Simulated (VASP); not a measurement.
Calculation: PBEsol GGA, VASP's PBE PAW potentials (set 64) (plane waves; VASP 6.6.1). For the alloy's cell: Run with 400 eV cut-off, 7×7×2 Γ-centred mesh, tetrahedra with Blöchl corrections, potentials Cd Se S.

| end member | E (eV/atom) | V (Å³/atom) | gap (eV) |
|---|---|---|---|
| CdS (zinc blende) | -3.4060 | 24.72 | 1.01 |
| CdSe (zinc blende) | -3.0875 | 28.09 | 0.48 |

An ordered cell with a fraction 0.50 of the second end member relaxes to

```
Cd2SSe
1.0
    0.00000     2.97548     2.97548
    2.97548     0.00000     2.97548
   11.91264    11.91264    -0.01071
Cd Se S
4 2 2
Cartesian
 11.83000  11.83000   0.07193
  2.97548   2.97548   0.00000
  9.01230   9.01230   5.86511
 11.91112  11.91112   5.94177
  1.46088   1.46088   1.51460
  4.51576   4.51576   1.43521
  7.47445   7.47445   1.45200
 10.37519  10.37519   1.52674
```

Question: Estimate the mixing energy, the deviation from a linear volume and the gap.

Answer: Its energy is -3.2390 eV/atom, so the mixing energy is 8 meV/atom. The volume of 26.38 Å³/atom lies -0.1 % from the linear mean. The gap is 0.56 eV against a linear mean of 0.75 eV, a bowing parameter of 0.8 eV for this ordering.
